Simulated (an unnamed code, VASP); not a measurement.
# Cross-check of GeH (honeycomb Ge sheet capped with H on both sides) between VASP and the unnamed code

One calculation is typed for both programs; each brings its own data sets. How far apart do they land? Of the first pair: The structure shown is the end of the unnamed-code relaxation below.

Method: plane waves, with VASP 6.6.1 beside it; PBE, in the unnamed code.

**1. The structure**

The cell holds 4 atoms: 2 Ge and 2 H. Its edges and angles: a = 4.070 Å, b = 4.070 Å, c = 16.520 Å, α = 90.0°, β = 90.0°, γ = 120.0°. As first built, before any earlier steps moved the atoms or strained the cell (in the runner's words): own sheet built from covalent radii; start for a relaxation. Vacuum lies along c.

**2. The unnamed code: relaxation, PBE**

The unnamed code runs on its PAW soft_1 files.

This run makes the geometry at which the two programs are then compared.

Contents of input.yaml:

```yaml
crystal:
  lattice:
    - [4.0736725744, -2.729e-07, 0.0]
    - [-2.0368360509, 3.5279040726, 0.0]
    - [0.0, 0.0, 16.52]
  atoms:
    - { symbol: Ge, position: [0.3333333333, 0.6666666667, 0.5221290336] }
    - { symbol: Ge, position: [0.6666666667, 0.3333333333, 0.4778709664] }
    - { symbol: H, position: [0.3333333333, 0.6666666667, 0.6161057529] }
    - { symbol: H, position: [0.6666666667, 0.3333333333, 0.3838942471] }
kpoints:
  mp_grid: { grid: [7, 7, 1] }
scf:
  occupations: { method: fermi_dirac, width: 0.05 }
  max_iter: 100
  lower_state_search: "off"
hamiltonian:
  xc: pbe
  pseudopotentials: { kind: paw, paw: { folder: soft_1 } }
relax:
  adjacent_minimum: "off"
  f_tol: 0.01
  max_steps: 60
  cell: { fix: [c, alpha, beta] }
```

Launch:

```
$ dft run input.yaml --threads 4 --pin off --max-ram 10240MiB --backend cpu --events-out ev --progress --plain --runs-dir out
```

Numbers of over 12 decimals in the logs are rounded to 6 here.

The program printed:

```text
Engine: dft, aarch64-unknown-linux-gnu
Pseudopotentials: kind: paw
Pseudopotential: Ge, paw, valence charge 14, recommended cutoff 420 eV (normal), soft_1/Ge.paw
Pseudopotential: H, paw, valence charge 1, recommended cutoff 420 eV (normal), soft_1/H.paw
Functional definition: PBE
  parameter kappa = 0.804
  parameter beta = 0.066725
  exchange = pbe_x(kappa = kappa, mu = beta*pi^2/3)
  correlation = pbe_c(beta = beta)
Crystal: 4 atoms, lattice volume = 237.418 Å³
Basis set: ecut = 420 eV, 4639 PW (Γ), exchange–correlation on 60×60×240 points (8 copies of the dense FFT grid, shifted against one another)
Bands: 19, of which v1, the nominal top of the filled ones, is band 15 counted from 1 (14 counted from 0)
Symmetry: 12 space group operations
Space group: P-3m1 (ITA 164), of the structure as read, at distance tolerance 6.2e-5 Å
k-points: 8 of 49
Non-local potential: Ge, projectors of the file, l = 0: 2, l = 1: 2, l = 2: 3, l = 3: 1
Non-local potential: H, projectors of the file, l = 0: 2, l = 1: 1
PAW form: soft (Blöchl's): semilocal exchange-correlation on the pseudo side does not see the compensation charge
PAW one-centre angular grid: Ge, 590 points (default); XC on 64 Gauss nodes
PAW one-centre angular grid: H, 110 points (default); XC on 64 Gauss nodes
Initial density: superposition of atomic densities (neutral atoms: chi_scale 0, normalization atom)
Initial wavefunctions: pseudopotential atomic-orbital guess
Functional: x = pbe(κ = 0.804, μ = 0.219515), c = pbe(β = 0.066725)
SCF iter   1: F=—  HF=-8621.835222 eV  |F-HF|=—  |Δ(HF+E_count)|=         —  Δρ=3.01e-2  dr2=1.82e0  ethr=3.10e-3  ⟨swp⟩=6.8  Hψ=842  notcnv=0
preconditioner: auto → Resta (q_TF=auto, 1.933 Å⁻¹)  ε∞=1.6  [insulator: Δε(μ)=1.064 eV  Ē_g=9.520 eV  σ=0.050 eV  W_gap=1.00  n_scr=28 (ndim 8)  ℏωp=7.6 eV  f_vac=0.649  D(μ)=0.00/eV (n_scr^D=0)  ε∞_Penn≈1.6  vacuum switching on, ρ_ref=6.6e-3 e/Å³]
SCF iter   2: F=—  HF=-8621.412626 eV  |F-HF|=—  |Δ(HF+E_count)|=   4.23e-1  Δρ=1.32e-2  dr2=3.86e-1  ethr=3.10e-3  ⟨swp⟩=3.0  Hψ=285  notcnv=0
SCF iter   3: F=—  HF=-8621.312385 eV  |F-HF|=—  |Δ(HF+E_count)|=   1.00e-1  Δρ=1.39e-3  dr2=3.47e-3  ethr=1.29e-3  ⟨swp⟩=3.8  Hψ=251  notcnv=0
SCF iter   4: F=—  HF=-8621.313832 eV  |F-HF|=—  |Δ(HF+E_count)|=   1.45e-3  Δρ=5.80e-4  dr2=3.87e-4  ethr=1.16e-5  ⟨swp⟩=3.1  Hψ=310  notcnv=0
SCF iter   5: F=—  HF=-8621.314172 eV  |F-HF|=—  |Δ(HF+E_count)|=   3.40e-4  Δρ=1.37e-4  dr2=3.49e-5  ethr=1.29e-6  ⟨swp⟩=2.0  Hψ=272  notcnv=0
SCF iter   6: F=—  HF=-8621.314141 eV  |F-HF|=—  |Δ(HF+E_count)|=   3.08e-5  Δρ=2.89e-5  dr2=2.58e-6  ethr=1.16e-7  ⟨swp⟩=2.0  Hψ=273  notcnv=0
SCF iter   7: F=—  HF=-8621.314141 eV  |F-HF|=—  |Δ(HF+E_count)|=   6.40e-7  Δρ=9.03e-6  dr2=1.41e-7  ethr=8.60e-9  ⟨swp⟩=2.0  Hψ=192  notcnv=0
SCF iter   8: F=-8621.314141 eV  HF=-8621.314141 eV  |F-HF|=4.44e-9  |Δ(HF+E_count)|=   1.78e-7  Δρ=9.96e-7  dr2=2.11e-9  ethr=3.33e-10  ⟨swp⟩=4.6  Hψ=470  notcnv=0
SCF 1 converged in 8 iterations: F = -8621.314141 eV  dr2 = 2.11e-9
  greatest PAW one-centre occupation: 0.998 electrons in one spin orbital (limit 2), on the Ge atom at site 1 (counted from 0), in its partial waves of l = 2
relax step   1: F+E_penalty+E_count = -8621.31414071 eV  Δ(F+E_penalty+E_count) = +0.000e0 eV  max|allowed force component| = 2.710e-2 eV/Å  Δτ_max = 0.0000 Å  P = -0.023 GPa  Ω = 237.418 Å³  fix = [c, alpha, beta]  reactions: c -0.016 GPa  (8 SCF iters, dr2 threshold 1.00e-7 eV, accepted)
[...]
relax step   2: F+E_penalty+E_count = -8621.31423928 eV  Δ(F+E_penalty+E_count) = -9.857e-5 eV  max|allowed force component| = 1.464e-2 eV/Å  Δτ_max = 0.0034 Å  P = -0.017 GPa  Ω = 236.990 Å³  energy of the carried Pulay correction = +5.251e-5 eV  fix = [c, alpha, beta]  reactions: c -0.022 GPa  (4 SCF iters, dr2 threshold 4.59e-8 eV, accepted)
[...]
relax step   3: F+E_penalty+E_count = -8621.31427118 eV  Δ(F+E_penalty+E_count) = -3.191e-5 eV  max|allowed force component| = 3.736e-3 eV/Å  Δτ_max = 0.0019 Å  P = -0.002 GPa  Ω = 237.006 Å³  energy of the carried Pulay correction = +5.062e-5 eV  fix = [c, alpha, beta]  reactions: c +0.005 GPa  (4 SCF iters, dr2 threshold 1.34e-8 eV, accepted)
[...]
relax step   4: F+E_penalty+E_count = -8621.31421281 eV  Δ(F+E_penalty+E_count) = +5.838e-5 eV  max|allowed force component| = 3.748e-3 eV/Å  Δτ_max = 0.0000 Å  P = -0.002 GPa  Ω = 237.006 Å³  fix = [c, alpha, beta]  reactions: c +0.003 GPa  stress off target by 5.26e-3 GPa on what of the cell is left free  SCF on the basis re-selected at this cell (its energy is not comparable with the rows above)  (4 SCF iters)
basis re-selected at this cell: Δ(F+E_penalty+E_count) = +5.838e-5 eV, ΔP = -0.000 GPa vs the last step (what re-selecting the basis moved, of the pressure what is left beyond the Pulay correction that the steps carried, after the strain that the cell walked since its last selection, with what the two solves' SCF thresholds leave and, on support functions, any second-order correction that the steps lacked; it is no m [...]
SCF converged after 4 iterations
Free energy (F): -8621.314213 eV
Harris-Foulkes:  -8621.314213 eV  (|F-HF|=1.82e-12)
Internal energy: -8621.314210 eV  (E = F + TS)
E sigma→0 (E₀):  -8621.314211 eV
Entropy (-TS):   -0.000003 eV (-0.001 meV/atom)
Fermi energy:    -1.822218 eV
--- Per-component energies (eV) ---
  E_band       = -595.713737
  E_kinetic    = 210.371410
  E_local      = -15698.329256  (includes V_loc(G=0)·N_el)
  E_nonlocal   = 438.135923
  E_hartree    = 7596.505225
  E_xc         = -159.522123
  E_vxc        = -151.079295  (∫ρ·V_xc dr)
  E_paw        = -4029.726019  (= ΣΔE_a)
  E_vpaw       = -587.821061  (= ΣTr[D̂ρ^β])
  E_aug_tail   = -0.001829  (compensation charges beyond the density's cutoff)
  E_ewald      = 3021.252457
  E_smearing   = -0.000003  (= −TS)
  E_closure    = 0.000000  (closes the sum)
  Σ components = -8621.314213   (vs F -8621.314213, Δ=0.00e0)
--- Forces (eV/Å), atoms counted from 1 ---
  atom   1  Ge     0.00000000     0.00000000    -0.00374815
  atom   2  Ge    -0.00000000    -0.00000000     0.00374815
  atom   3  H     -0.00000000    -0.00000000     0.00191843
  atom   4  H      0.00000000     0.00000000    -0.00191843
  max |Σ_I F_I| component: 8.67e-19 eV/Å
--- Stress (GPa, compression-positive) ---
       -0.005261      -0.000000      -0.000000
       -0.000000      -0.005261      -0.000000
       -0.000000      -0.000000       0.003240
  P = ⅓ Tr σ = -0.0024 GPa (-0.024 kbar)
--- Relaxed structure (3 steps of the walk, 3 accepted, 1 SCFs on fresh bases) ---
  F+E_penalty+E_count = -8621.31421281 eV   max|allowed force component| = 3.748e-3 eV/Å   (the final SCF, on the basis selected at the relaxed cell)
  cell:  # Å, volume = 237.0058 Å³
    - [4.070138, -2.72641125269337e-7, 0]
    - [-2.035069, 3.524843, 0]
    - [0, 0, 16.52]
  atoms:
    - { symbol: Ge, position: [0.333333, 0.666667, 0.522250] }
    - { symbol: Ge, position: [0.666667, 0.333333, 0.477750] }
    - { symbol: H, position: [0.333333, 0.666667, 0.616158] }
    - { symbol: H, position: [0.666667, 0.333333, 0.383842] }
```

Run time: 2 s. Hardware: 4 threads of Arm Neoverse V2, shared host; peak memory 0.47 GiB.

**3. VASP: single point, PBE, cell relaxed in part, pair 1**

The same cell, functional, mesh and smearing now go to VASP, with its own data sets.

Lines of VASP's logs that name or quote its potential files are left out.

Contents of INCAR:

```
SYSTEM = GeH
PREC = Accurate
ENCUT = 500
EDIFF = 1E-06
NELM = 120
ISMEAR = -1
SIGMA = 0.05
LREAL = .FALSE.
ALGO = Normal
GGA = PE
NBANDS = 21
LORBIT = 11
LWAVE = .FALSE.
LCHARG = .FALSE.
ISIF = 2
LASPH = .TRUE.
GGA_COMPAT = .FALSE.
EFERMI = MIDGAP
```

Contents of POSCAR:

```
GeH
1.0
    4.0701383368     -0.0000002726      0.0000000000
   -2.0350689323      3.5248433329      0.0000000000
    0.0000000000      0.0000000000     16.5200000000
Ge H
2 2
Direct
    0.3333333333      0.6666666667      0.5222503954
    0.6666666666      0.3333333334      0.4777496046
    0.3333333333      0.6666666667      0.6161576139
    0.6666666666      0.3333333334      0.3838423861
```

Contents of KPOINTS:

```
Automatic mesh
0
Gamma
7 7 1
0 0 0
```

PAW data sets: Ge_d and H (PBE family, release 64).

Launch:

```
$ mpirun -np 1 vasp_std
```

The program printed:

```text
[banner, memory and clock lines left out]
running    1 mpi-ranks, on    1 nodes
 distrk:  each k-point on    1 cores,    1 groups
 distr:  one band on    1 cores,    1 groups

 POSCAR found type information on POSCAR GeH
 POSCAR found :  2 types and       4 ions
 LDA part: xc-table for (Slater+PW92), standard interpolation
 POSCAR, INCAR and KPOINTS ok, starting setup
 FFT: planning ... GRIDC
 FFT: planning ... GRID_SOFT
 FFT: planning ... GRID
 WAVECAR not read
 entering main loop
       N       E                     dE             d eps       ncg     rms          rms(c)
DAV:   1     0.185734079232E+03    0.18573E+03   -0.15478E+04   394   0.173E+03
DAV:   2     0.753455197448E+01   -0.17820E+03   -0.17298E+03   404   0.354E+02
DAV:   3    -0.149553938805E+02   -0.22490E+02   -0.22425E+02   452   0.133E+02
DAV:   4    -0.159525562870E+02   -0.99716E+00   -0.99637E+00   420   0.328E+01
DAV:   5    -0.160007922487E+02   -0.48236E-01   -0.48235E-01   458   0.667E+00    0.523E+00
DAV:   6    -0.155954734240E+02    0.40532E+00   -0.20008E-01   439   0.386E+00    0.291E+00
DAV:   7    -0.154104095913E+02    0.18506E+00   -0.45983E-01   396   0.403E+00    0.457E-01
DAV:   8    -0.154049980020E+02    0.54116E-02   -0.64518E-02   431   0.256E+00    0.224E-01
DAV:   9    -0.154033852375E+02    0.16128E-02   -0.66611E-03   401   0.619E-01    0.125E-01
DAV:  10    -0.154022708708E+02    0.11144E-02   -0.99135E-04   516   0.255E-01    0.391E-02
DAV:  11    -0.154016272350E+02    0.64364E-03   -0.70157E-04   461   0.145E-01    0.397E-02
DAV:  12    -0.154016235738E+02    0.36611E-05   -0.52856E-04   387   0.108E-01    0.354E-02
DAV:  13    -0.154016048809E+02    0.18693E-04   -0.44121E-05   431   0.686E-02    0.142E-02
DAV:  14    -0.154018450105E+02   -0.24013E-03   -0.77577E-05   411   0.504E-02    0.105E-02
DAV:  15    -0.154018955253E+02   -0.50515E-04   -0.16351E-05   439   0.387E-02    0.531E-03
DAV:  16    -0.154021025956E+02   -0.20707E-03   -0.13589E-05   307   0.227E-02    0.441E-03
DAV:  17    -0.154022037725E+02   -0.10118E-03   -0.11069E-05   323   0.193E-02    0.249E-03
DAV:  18    -0.154022390674E+02   -0.35295E-04   -0.29739E-06   341   0.950E-03    0.730E-04
DAV:  19    -0.154022438030E+02   -0.47357E-05   -0.30817E-07   360   0.378E-03    0.304E-04
DAV:  20    -0.154022470526E+02   -0.32496E-05   -0.18688E-07   326   0.222E-03    0.249E-04
DAV:  21    -0.154022473159E+02   -0.26324E-06   -0.10262E-08   279   0.962E-04
   1 F= -.15402247E+02 E0= -.15402246E+02  d E =-.256118E-05
```

Parts of OUTCAR (step 3):

```text
ion  position               nearest neighbor table
   1  0.333  0.667  0.522-   3 1.55   2 2.46   2 2.46   2 2.46
   2  0.667  0.333  0.478-   4 1.55   1 2.46   1 2.46   1 2.46
   3  0.333  0.667  0.616-   1 1.55
   4  0.667  0.333  0.384-   2 1.55

  LATTYP: Found a hexagonal cell.
 ALAT       =     4.0701383368
 C/A-ratio  =     4.0588301018

 Subroutine GETGRP returns: Found 12 space group operations
 (whereof 12 operations were pure point group operations)

The static configuration has the point symmetry D_3d.

 Found      8 irreducible k-points:

   k-points           NKPTS =      8   k-points in BZ     NKDIM =      8   number of bands    NBANDS=     21

   dimension x,y,z NGX =    30 NGY =   30 NGZ =  120
   dimension x,y,z NGXF=    60 NGYF=   60 NGZF=  240

   ENCUT  =  500.0 eV  36.75 Ry    6.06 a.u.   7.42  7.42 30.12*2*pi/ulx,y,z

   NELECT =      30.0000    total number of electrons

 k-points in reciprocal lattice and weights: Automatic mesh
   0.00000000  0.00000000  0.00000000       0.020
   0.14285714  0.00000000  0.00000000       0.122
   0.28571429  0.00000000  0.00000000       0.122
   0.42857143  0.00000000  0.00000000       0.122
   0.14285714  0.14285714  0.00000000       0.122
   0.28571429  0.14285714  0.00000000       0.245
   0.42857143  0.14285714  0.00000000       0.122
   0.28571429  0.28571429  0.00000000       0.122

 average (electrostatic) potential at core
       1 -81.5550       2 -81.5550       3 -39.4039       4 -39.4039

 E-fermi :  -2.5187

 k-point     1 :       0.0000    0.0000    0.0000
  band No.  band energies     occupation
    ...
     11     -14.0818      2.00000
     12      -9.2212      2.00000
     13      -5.4765      2.00000
     14      -3.0426      1.99994
     15      -3.0426      1.99994
     16      -2.0295      0.00011
     17       0.8238      0.00000
     18       1.0967      0.00000
     19       1.0967      0.00000
     20       1.3388      0.00000
    ...

 k-point     2 :       0.1429    0.0000    0.0000
  band No.  band energies     occupation
    ...
     11     -13.8764      2.00000
     12      -9.2553      2.00000
     13      -5.4972      2.00000
     14      -4.7332      2.00000
     15      -3.4384      2.00000
     16      -0.7129      0.00000
     17       0.9204      0.00000
     18       1.0430      0.00000
     19       1.7611      0.00000
     20       1.8098      0.00000
    ...

 k-point     3 :       0.2857    0.0000    0.0000
  band No.  band energies     occupation
    ...
     11     -13.2850      2.00000
     12      -9.6027      2.00000
     13      -6.1895      2.00000
     14      -5.5711      2.00000
     15      -4.0822      2.00000
     16      -0.8619      0.00000
     17       1.3160      0.00000
     18       1.5188      0.00000
     19       2.5395      0.00000
     20       2.9495      0.00000
    ...

  Total       -0.0804503     -0.0804503     -0.1364073     -0.0000000      0.0000000     -0.0000000
  in kB       -0.5438504     -0.5438504     -0.9221237     -0.0000000      0.0000000     -0.0000000
  external PRESSURE =      -0.6699415 kB  Pullay stress =       0.0000000 kB

  energy-cutoff  :      500.00
  volume of cell :      237.01
      direct lattice vectors                 reciprocal lattice vectors
     4.070138337 -0.000000273  0.000000000     0.245691904  0.141850265  0.000000000
    -2.035068932  3.524843333  0.000000000     0.000000019  0.283700563  0.000000000
     0.000000000  0.000000000 16.520000000     0.000000000  0.000000000  0.060532688

 POSITION                                       TOTAL-FORCE (eV/Angst)
 -----------------------------------------------------------------------------------
      0.00000      2.34990      8.62758        -0.000000     -0.000000      0.018110
      2.03507      1.17495      7.89242         0.000000      0.000000     -0.018110
      0.00000      2.34990     10.17892         0.000000      0.000000     -0.023673
      2.03507      1.17495      6.34108        -0.000000      0.000000      0.023673
 -----------------------------------------------------------------------------------
    total drift:                                0.000000     -0.000000     -0.000000

  FREE ENERGIE OF THE ION-ELECTRON SYSTEM (eV)
  ---------------------------------------------------
  free  energy   TOTEN  =       -15.4022473159 eV

  energy  without entropy=      -15.4022447547  energy(sigma->0) =      -15.40224604

 total charge
# of ion       s       p       d       tot
------------------------------------------
    1        1.101   1.322  10.032  12.455
    2        1.101   1.322  10.032  12.455
    3        0.537   0.013   0.000   0.550
    4        0.537   0.013   0.000   0.550
--------------------------------------------------
tot          3.276   2.669  20.064  26.009

[... 3 further parts left out ...]
```

**4. Comparison**

Known differences besides the potentials themselves: the cutoff is 420 eV in the unnamed code and 500 eV in VASP; the unnamed code's pressure holds a Pulay correction, VASP's none. Total energies have different zeros and are not compared.

Both answers:

```
              quantity  unnamed  VASP  difference
        pressure (GPa)    0.00  -0.07       +0.06
gap on the k mesh (eV)   1.007  1.013      -0.006
```

The largest component of a force difference here is 26 meV/Å. A gap on the mesh is an upper bound, since the band edges may lie between its points. Where the cell holds vacuum, a pressure given here is an average over it and none of the material.

**5. The unnamed code: relaxation, PBE**

The two programs are compared at the cell with which this relaxation starts, whose forces are those of its first step.

The structure compared here is the start of the unnamed-code relaxation; VASP solves that cell, so the two are compared at the walk's first step.

input.yaml, the sections that differ from step 2:

```yaml
crystal:
  lattice:
    - [4.309653, 0.0, 0.0]
    - [-2.154826, 3.732269, 0.0]
    - [0.0, 0.0, 16.52]
  atoms:
    - { symbol: Ge, position: [0.33333333, 0.66666667, 0.51513317] }
    - { symbol: Ge, position: [0.66666667, 0.33333333, 0.48486683] }
    - { symbol: H, position: [0.33333333, 0.66666667, 0.60653753] }
    - { symbol: H, position: [0.66666667, 0.33333333, 0.39346247] }
kpoints:
  mp_grid: { grid: [5, 5, 1] }
relax:
  adjacent_minimum: "off"
  f_tol: 0.05
  max_steps: 40
  cell: { fix: [c, alpha, beta] }
# scf, hamiltonian: as in step 2
```

Launch:

```
$ dft run input.yaml --threads 4 --pin off --max-ram 10240MiB --backend cpu --events-out ev --progress --plain --runs-dir out
```

The program printed:

```text
[...]
Crystal: 4 atoms, lattice volume = 265.721 Å³
Basis set: ecut = 420 eV, 5161 PW (Γ), exchange–correlation on 60×60×240 points (8 copies of the dense FFT grid, shifted against one another)
Bands: 19, of which v1, the nominal top of the filled ones, is band 15 counted from 1 (14 counted from 0)
Symmetry: 12 space group operations
[...]
k-points: 5 of 25
[...]
--- Relaxed structure (5 steps of the walk, 5 accepted, 1 SCFs on fresh bases) ---
[...]
cell:  # Å, volume = 237.4176 Å³
    - [4.073673, -2.728683668317737e-7, 0]
    - [-2.036836, 3.527904, 0]
    - [0, 0, 16.52]
  atoms:
    - { symbol: Ge, position: [0.333333, 0.666667, 0.522129] }
    - { symbol: Ge, position: [0.666667, 0.333333, 0.477871] }
    - { symbol: H, position: [0.333333, 0.666667, 0.616106] }
    - { symbol: H, position: [0.666667, 0.333333, 0.383894] }
[key lines of the parts left out:]
SCF converged after 5 iterations
Free energy (F): -8621.273873 eV
Fermi energy:    -1.837986 eV
P = ⅓ Tr σ = -0.0230 GPa (-0.230 kbar)
```

The job ended after 2.9 s (4 threads of Arm Neoverse V2, shared host; peak memory 0.47 GiB).

(Continued in part 2 of 2.)

[Lines on the potential files, build, host, timing and source positions are cut from VASP's logs without a mark.]

[Logs are printed without paths, hosts, clocks, repeated set-up lines and the standing remarks that a program may print on its own settings, such as how far it seeks lower states.]

[Hosts, paths, dates, database ids (printed as entryN), source tags and the programs' standing remarks are cut or masked in the printed files.]

[VASP runs that did not converge can be left out without a line of their own.]
